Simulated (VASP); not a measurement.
# LaSb (P6_3/mmc) in VASP: notebook

Aim: see how the results for LaSb move with the level of theory and the settings. Levels: PBEsol, r2SCAN+rVV10. Tasks: single point, relaxation of cell and atoms.

All numbers are computed with VASP 6.6.1; they aren't measurements. Logs are shortened: lines on timing, memory, paths and dates and some standing lists are left out, and cuts for length are marked.

### Step 1. The cell of the first run

It takes space group P6_3/mmc (No. 194, hexagonal). The conventional cell has a = 5.484 Å, b = 5.484 Å, c = 6.398 Å, α = 90.00°, β = 90.00°, γ = 120.00°. La (site symmetry -6m2) has 5 Sb at 3.17 to 3.20 Å within 4.2 Å. Within 4.2 Å of Sb (site symmetry -6m2) lie 5 La at 3.17 to 3.20 Å.

### Step 2. Single point, PBEsol

Input file INCAR:

```
PREC = Accurate ; ENCUT = 520
EDIFF = 1E-6 ; ISMEAR = -1
SIGMA = 0.03 ; LREAL = F
LASPH = T ; NELM = 100
ALGO = Normal ; ISIF = 2
LWAVE = F ; LCHARG = F
GGA = PS ; NBANDS = 24
```

Input file KPOINTS:

```
Automatic mesh
0
Gamma
  6 6 4
```

Input file POSCAR:

```
LaSb
1.0
    5.4836792339      0.0000000000      0.0000000000
   -2.7418396169      4.7490055227      0.0000000000
    0.0000000000      0.0000000000      6.3980016998
La Sb
2 2
Direct
    0.3333333333      0.6666666667      0.2500000000
    0.6666666667      0.3333333333      0.7500000000
    0.6666666667      0.3333333333      0.2500000000
    0.3333333333      0.6666666667      0.7500000000
```

Potentials or basis: VASP PAW PBE potentials, release 64 (La, Sb).

Command:

```
cat potpaw_PBE.64/La/POTCAR potpaw_PBE.64/Sb/POTCAR > POTCAR
mpirun -np 1 vasp_std > vasp.out
```

OUTCAR:

```text
PREC = Accurate
   ENCUT = 520
   EDIFF = 1E-6
   ISMEAR = -1
   LREAL = F
   LASPH = T
   NELM = 100
   ISIF = 2
   GGA = PS

 ion  position               nearest neighbor table
   1  0.333  0.667  0.250-   3 3.17   3 3.17   3 3.17   4 3.20   4 3.20
   2  0.667  0.333  0.750-   4 3.17   4 3.17   4 3.17   3 3.20   3 3.20
   3  0.667  0.333  0.250-   1 3.17   1 3.17   1 3.17   2 3.20   2 3.20
   4  0.333  0.667  0.750-   2 3.17   2 3.17   2 3.17   1 3.20   1 3.20

  LATTYP: Found a hexagonal cell.
 ALAT       =     5.4836792339
 C/A-ratio  =     1.1667352204

  Lattice vectors:

 A1 = (   5.4836792339,   0.0000000000,   0.0000000000)
 A2 = (  -2.7418396169,   4.7490055227,   0.0000000000)
 A3 = (   0.0000000000,   0.0000000000,   6.3980016998)

Analysis of symmetry for initial positions (statically):
=====================================================================
 Subroutine PRICEL returns:
 Original cell was already a primitive cell.

 Routine SETGRP: Setting up the symmetry group for a
 hexagonal supercell.

 Subroutine GETGRP returns: Found 24 space group operations
 (whereof 12 operations were pure point group operations)
 out of a pool of 24 trial point group operations.

The static configuration has the point symmetry D_3d.
 The point group associated with its full space group is D_6h.

Analysis of symmetry for dynamics (positions and initial velocities):
=====================================================================
 Subroutine PRICEL returns:
 Original cell was already a primitive cell.

 Routine SETGRP: Setting up the symmetry group for a
 hexagonal supercell.

 Subroutine GETGRP returns: Found 24 space group operations
 (whereof 12 operations were pure point group operations)
 out of a pool of 24 trial point group operations.

The dynamic configuration has the point symmetry D_3d.
 The point group associated with its full space group is D_6h.

 Subroutine INISYM returns: Found 24 space group operations
 (whereof 12 operations are pure point group operations),
 and found     1 'primitive' translations

----------------------------------------------------------------------------------------

                                     Primitive cell

  volume of cell :     166.6169

  direct lattice vectors                    reciprocal lattice vectors
[... 84 lines left out ...]
   LASPH  =      T    aspherical Exc in radial PAW
   ENCUT  =  520.0 eV  38.22 Ry    6.18 a.u.  10.20 10.20 11.90*2*pi/ulx,y,z
   NELM   =    100;   NELMIN=  2; NELMDL= -5     # of ELM steps
   EDIFF  = 0.1E-05   stopping-criterion for ELM
   LREAL  =      F    real-space projection
   EDIFFG = 0.1E-04   stopping-criterion for IOM
   NSW    =      0    number of steps for IOM
   IBRION =     -1    ionic relax: 0-MD 1-quasi-New 2-CG
   NFREE  =      0    steps in history (QN), initial steepest desc. (CG)
   ISIF   =      2    stress and relaxation
   ISYM   =      2    0-nonsym 1-usesym 2-fastsym
   POTIM  = 0.5000    time-step for ionic-motion
   TEBEG  =    0.0;   TEEND  =   0.0 temperature during run
   PSTRESS=    0.0 pullay stress
   NELECT =      32.0000    total number of electrons
   NUPDOWN=      -1.0000    fix difference up-down
   EMIN   =  10.00;   EMAX   =-10.00  energy-range for DOS
   EFERMI =   0.00;   METHOD = LEGACY
   ISMEAR =    -1;   SIGMA  =   0.03  broadening in eV -4-tet -1-fermi 0-gaus
   EFERMI_NEDOS =   21; number of points for ismear=-14 and -15
   IALGO  =     38    algorithm
   IMIX   =      4    mixing-type and parameters
     AMIX     =   0.40;   BMIX     =  1.00
     AMIX_MAG =   1.60;   BMIX_MAG =  1.00
  volume/ion in A,a.u.               =      41.65       281.10
  Fermi-wavevector in a.u.,A,eV,Ry     =   0.944536  1.784914 12.138411  0.892148
  Thomas-Fermi vector in A             =   2.072350
   LORBIT       =      0    0 simple, 1 ext, 2 COOP (PROOUT), +10 PAW based schemes
   GGA     = PS    functional components
   LHFCALC =     F    Hartree Fock is set to
   AEXX    =    0.0000 exact exchange contribution
   IVDW    =     0    specifies the selected vdW correction
   LEPSILON=     F    determine dielectric tensor
   LRPA    =     F    only Hartree local field effects (RPA)
 non-spin polarized calculation
  energy-cutoff  :      520.00
  volume of cell :      166.62
 maximum number of plane-waves:      4530
 NGX is ok and might be reduce to    42
   NGX = 21   NGY = 21   NGZ = 23

 number of electron      31.9999996 magnetization

 Free energy of the ion-electron system (eV)
  ---------------------------------------------------
  ext. energy  EPLUGINS =         0.00000000
  ---------------------------------------------------
  free energy    TOTEN  =       -23.60542177 eV

  energy without entropy =      -23.60473771  energy(sigma->0) =      -23.60507974

 E-fermi :   4.8312     XC(G=0):  -8.4542

 val. band max:        4.8301498858   @ k =   0.3333   0.3333   0.0000
 cond. band min:       5.0303784301   @ k =   0.0000   0.0000   0.0000
 fundamental gap:      0.2002285443
 Fermi energy:         4.8312305238

 k-point     1 :       0.0000    0.0000    0.0000
  band No.  band energies     occupation
      1     -27.9341      2.00000
      2     -27.9089      2.00000
      3     -11.7522      2.00000
      4     -11.6958      2.00000
      5     -11.6958      2.00000
      6     -11.6050      2.00000
[... 556 lines left out ...]
     23       6.7668      0.00000
     24       6.7673      0.00000

------------------------ aborting loop because EDIFF is reached ----------------------------------------

  FORCE on cell =-STRESS in cart. coord.  units (eV):
  Direction    XX          YY          ZZ          XY          YZ          ZX
  --------------------------------------------------------------------------------------
  -------------------------------------------------------------------------------------
  Total       -0.0008237     -0.0008237     -0.0138843     -0.0000000      0.0000000      0.0000000
  in kB       -0.0079205     -0.0079205     -0.1335102     -0.0000000      0.0000000      0.0000000
  external PRESSURE =      -0.0497837 kB  Pullay stress =       0.0000000 kB

 VOLUME and BASIS-vectors are now :
 -----------------------------------------------------------------------------
  energy-cutoff  :      520.00
  volume of cell :      166.62
      direct lattice vectors                 reciprocal lattice vectors
     5.483679234  0.000000000  0.000000000     0.182359317  0.105285201  0.000000000
    -2.741839617  4.749005523  0.000000000     0.000000000  0.210570402  0.000000000
     0.000000000  0.000000000  6.398001700     0.000000000  0.000000000  0.156298802

 POSITION                                       TOTAL-FORCE (eV/Angst)
 -----------------------------------------------------------------------------------
     -0.00000      3.16600      1.59950        -0.000000      0.000000     -0.000000
      2.74184      1.58300      4.79850         0.000000     -0.000000      0.000000
      2.74184      1.58300      1.59950         0.000000      0.000000     -0.000000
     -0.00000      3.16600      4.79850         0.000000      0.000000     -0.000000
 -----------------------------------------------------------------------------------
    total drift:                               -0.000000      0.000000     -0.000000

  FREE ENERGIE OF THE ION-ELECTRON SYSTEM (eV)
  ---------------------------------------------------
  free  energy   TOTEN  =       -23.6054217685 eV

  energy  without entropy=      -23.6047377053  energy(sigma->0) =      -23.60507974
```

stdout:

```text
POSCAR found type information on POSCAR LaSb
 POSCAR found :  2 types and       4 ions
 scaLAPACK will be used
 -----------------------------------------------------------------------------
|                                                                             |
|                                                                             |
|     You enforced a specific xc type in the INCAR file but a different       |
|     I HOPE YOU KNOW WHAT YOU ARE DOING!                                     |
|                                                                             |
 -----------------------------------------------------------------------------

 LDA part: xc-table for (Slater+PW92), standard interpolation
 POSCAR, INCAR and KPOINTS ok, starting setup
 FFT: planning ... GRIDC
 FFT: planning ... GRID_SOFT
 FFT: planning ... GRID
 WAVECAR not read
 entering main loop
```

Run time: 1.7 min. Hardware: 1 thread of Intel Xeon 6975P-C (Granite Rapids), shared host; peak memory 0.31 GiB.

Results:

- Free energy: -23.6054 eV
- Pressure: 0.0 GPa
- Band gap on the k mesh: zero (band 16 reaches 5.03 eV, above the bottom of band 17 at 4.83 eV)

Levels at points of the mesh, in eV from the Fermi level:
```csv
k point,band 14,band 15,band 16,band 17,band 18,band 19
"(0.00, 0.00, 0.00)",-1.54,-1.19,0.20,0.81,0.81,1.32
"(0.50, 0.00, 0.00)",-1.03,-0.96,-0.45,0.44,1.15,1.30
"(0.00, 0.00, 0.50)",-1.76,-1.76,-1.76,1.70,1.70,1.78
"(0.50, 0.00, 0.50)",-1.42,-1.12,-1.12,1.45,1.45,1.77
```

Caveat: the PAW data sets were made with another functional, which shifts forces and pressure a little; spin-orbit coupling is left out, which moves the levels of the heavy elements.

### Step 3. Relaxation of cell and atoms, PBEsol

This run uses another cell than the first one, of 53.89 Å³/atom, 1.294 times its volume.

Input file INCAR:

```
PREC = Accurate
ENCUT = 600
EDIFF = 1E-6
ISMEAR = -1
SIGMA = 0.03
LREAL = F
LASPH = T
NELM = 100
ALGO = Normal
ISIF = 3
LWAVE = F
LCHARG = F
GGA = PS
IBRION = 2
NSW = 100
EDIFFG = -0.01
```

KPOINTS is that of step 2.

Input file POSCAR:

```
LaSb
1.0
    5.8395451252      0.0000000000      0.0000000000
   -2.9197725626      5.0571944250      0.0000000000
    0.0000000000      0.0000000000      7.2990435000
La Sb
2 2
Direct
    0.3333333333      0.6666666667      0.2500000000
    0.6666666667      0.3333333333      0.7500000000
    0.6666666667      0.3333333333      0.2500000000
    0.3333333333      0.6666666667      0.7500000000
```

Potentials or basis: VASP PAW PBE potentials, release 64 (La, Sb).

Command:

```
cat potpaw_PBE.64/La/POTCAR potpaw_PBE.64/Sb/POTCAR > POTCAR
mpirun -np 1 vasp_std > vasp.out
```

It took 11 min on 1 thread of Intel Xeon 6975P-C (Granite Rapids), shared host; peak memory 0.46 GiB.

It converged, with:

- Free energy: -23.6077 eV
- Relaxed volume: 41.64 Å³/atom
- Relaxed cell: a = 5.482 Å, b = 5.482 Å, c = 6.399 Å, α = 90.00°, β = 90.00°, γ = 120.00°
- Space group after relaxing (to 0.05 Å): P6_3/mmc (No. 194)
- Energy gained by relaxing: 347.4 meV/atom
- Ionic steps: 8
- Pressure after relaxing: 0.0 GPa
- Band gap on the k mesh: zero (band 16 reaches 5.03 eV, above the bottom of band 17 at 4.83 eV)

Step by step:
| step | energy change (eV) | largest force (eV/Å) | pressure (GPa) | volume (Å³) |
| --- | --- | --- | --- | --- |
| 1 | 0.0000 | 0.0000 | -6.45 | 215.55 |
| 2 | -1.2545 | 0.0000 | 3.60 | 154.59 |
| 3 | -1.3591 | 0.0000 | 0.32 | 164.92 |
| 4 | -1.3850 | 0.0000 | 0.47 | 165.15 |
| 5 | -1.3878 | 0.0000 | 0.38 | 165.11 |
| 6 | -1.3892 | 0.0000 | -0.16 | 167.27 |
| 7 | -1.3896 | 0.0000 | -0.02 | 166.62 |
| 8 | -1.3896 | 0.0000 | 0.02 | 166.56 |

Final structure:
```
La Sb
1.0
     5.48227    0.00000    0.00000
    -2.74114    4.74779    0.00000
     0.00000    0.00000    6.39897
La Sb
2 2
Direct
  0.33333 0.66667 0.25000
  0.66667 0.33333 0.75000
  0.66667 0.33333 0.25000
  0.33333 0.66667 0.75000
```

Levels at points of the mesh, in eV from the Fermi level:
```
           k point  band 12  band 13  band 14  band 15  band 16  band 17  band 18  band 19  band 20
(0.00, 0.00, 0.00)    -1.58    -1.54    -1.54    -1.19     0.20     0.81     0.81     1.32     1.88
(0.50, 0.00, 0.00)    -1.38    -1.08    -1.03    -0.96    -0.45     0.44     1.15     1.30     1.81
(0.00, 0.00, 0.50)    -2.09    -1.76    -1.76    -1.76    -1.76     1.70     1.70     1.78     1.78
(0.50, 0.00, 0.50)    -2.70    -1.42    -1.42    -1.12    -1.12     1.45     1.45     1.77     1.77
```

Caveat: the volume moved by over 15 % at a fixed basis, so the end points are rough; the PAW data sets were made with another functional, which shifts forces and pressure a little; spin-orbit coupling is left out, which moves the levels of the heavy elements.

### Step 4. Single point, r2SCAN+rVV10

This run uses another cell than the first one, of 42.84 Å³/atom, 1.028 times its volume.

Input file POSCAR:

```
LaSb
1.0
    5.5261012462      0.0000000000      0.0000000000
   -2.7630506231      4.7857440631      0.0000000000
    0.0000000000      0.0000000000      6.4790513119
La Sb
2 2
Direct
    0.3333333333      0.6666666667      0.2500000000
    0.6666666667      0.3333333333      0.7500000000
    0.6666666667      0.3333333333      0.2500000000
    0.3333333333      0.6666666667      0.7500000000
```

Input file INCAR.step1:

```
  PREC = Accurate
  ENCUT = 520
  ISMEAR = -1
  SIGMA = 0.03
  LREAL = F
  LASPH = T
  NELM = 100
  NBANDS = 24
  GGA = PE
  ALGO = Normal
  EDIFF = 1E-4
  LWAVE = T
  LCHARG = F
```

Input file INCAR.step2:

```
  PREC = Accurate
  ENCUT = 520
  EDIFF = 1E-6
  ISMEAR = -1
  SIGMA = 0.03
  LREAL = F
  LASPH = T
  NELM = 100
  ALGO = Normal
  ISIF = 2
  LWAVE = F
  LCHARG = F
  METAGGA = R2SCAN
  LMIXTAU = T
  LUSE_VDW = T
  IVDW_NL = 2
  BPARAM = 11.95
  CPARAM = 0.0093
  NBANDS = 24
  ISTART = 1
```

KPOINTS is that of step 3.

Potentials or basis: VASP PAW PBE potentials, release 64 (La, Sb).

Command:

```
cat potpaw_PBE.64/La/POTCAR potpaw_PBE.64/Sb/POTCAR > POTCAR
cp INCAR.step1 INCAR
mpirun -np 1 vasp_std > vasp.out
cp INCAR.step2 INCAR
mpirun -np 1 vasp_std > vasp.out
```

OUTCAR:

```text
PREC = Accurate
   ENCUT = 520
   EDIFF = 1E-6
   ISMEAR = -1
   LREAL = F
   LASPH = T
   NELM = 100
   ISIF = 2
   METAGGA = R2SCAN
   IVDW_NL = 2
   BPARAM = 11.95
   ISTART = 1

 ion  position               nearest neighbor table
   1  0.333  0.667  0.250-   3 3.19   3 3.19   3 3.19   4 3.24   4 3.24
   2  0.667  0.333  0.750-   4 3.19   4 3.19   4 3.19   3 3.24   3 3.24
   3  0.667  0.333  0.250-   1 3.19   1 3.19   1 3.19   2 3.24   2 3.24
   4  0.333  0.667  0.750-   2 3.19   2 3.19   2 3.19   1 3.24   1 3.24

[... 765 lines left out ...]
  Direction    XX          YY          ZZ          XY          YZ          ZX
  --------------------------------------------------------------------------------------
  -------------------------------------------------------------------------------------
  Total        0.1037652      0.1037652      0.0994072      0.0000000      0.0000000      0.0000000
  in kB        0.9702478      0.9702478      0.9294981      0.0000000      0.0000000      0.0000000
  external PRESSURE =       0.9566646 kB  Pullay stress =       0.0000000 kB

 VOLUME and BASIS-vectors are now :
 -----------------------------------------------------------------------------
  energy-cutoff  :      520.00
  volume of cell :      171.35
      direct lattice vectors                 reciprocal lattice vectors
     5.526101246  0.000000000  0.000000000     0.180959406  0.104476962  0.000000000
    -2.763050623  4.785744063  0.000000000     0.000000000  0.208953924  0.000000000
     0.000000000  0.000000000  6.479051312     0.000000000  0.000000000  0.154343584

 POSITION                                       TOTAL-FORCE (eV/Angst)
 -----------------------------------------------------------------------------------
     -0.00000      3.19050      1.61976         0.000000      0.000000     -0.000000
      2.76305      1.59525      4.85929        -0.000000     -0.000000      0.000000
      2.76305      1.59525      1.61976         0.000000     -0.000000     -0.000000
     -0.00000      3.19050      4.85929         0.000000      0.000000     -0.000000
 -----------------------------------------------------------------------------------
    total drift:                               -0.000000      0.000000     -0.000000

  FREE ENERGIE OF THE ION-ELECTRON SYSTEM (eV)
  ---------------------------------------------------
  free  energy   TOTEN  =      -115.0667309833 eV

  energy  without entropy=     -115.0662000726  energy(sigma->0) =     -115.06646553
```

It took 12 min on 1 thread of Intel Xeon 6975P-C (Granite Rapids), shared host; peak memory 0.66 GiB.

Results:

```
Free energy            : -115.0667 eV
Pressure               : 0.1 GPa
Band gap on the k mesh : 0.10 eV, indirect (least direct gap 0.49 eV)
```

Caveat: the PAW data sets were made with another functional, which shifts forces and pressure a little; spin-orbit coupling is left out, which moves the levels of the heavy elements.

### Step 5. The runs side by side

```tsv
task	level	cell	cutoff (eV)	gap on the mesh (eV)	pressure (GPa)
single point	PBEsol	a = 5.484, b = 5.484, c = 6.398 Å, angles 90.0, 90.0, 120.0°, 4 atoms	520	none	0.0
relaxation of cell and atoms	PBEsol	relaxed from a = 5.840, b = 5.840, c = 7.299 Å, angles 90.0, 90.0, 120.0°, 4 atoms	600	none	0.0
single point	r2SCAN+rVV10	a = 5.526, b = 5.526, c = 6.479 Å, angles 90.0, 90.0, 120.0°, 4 atoms	520	0.10	0.1
```

Alike in all rows: potentials or basis VASP PAW PBE potentials, release 64 (La, Sb); no spin polarisation; k mesh 6 × 6 × 4; smearing fermi-dirac 0.03 eV.

Caveats: the PAW data sets were made with another functional, which shifts forces and pressure a little; spin-orbit coupling is left out, which moves the levels of the heavy elements; the volume moved by over 15 % at a fixed basis, so the end points are rough (some runs).

Total energies depend on the potentials used, so only differences within one code and one set of settings carry meaning.
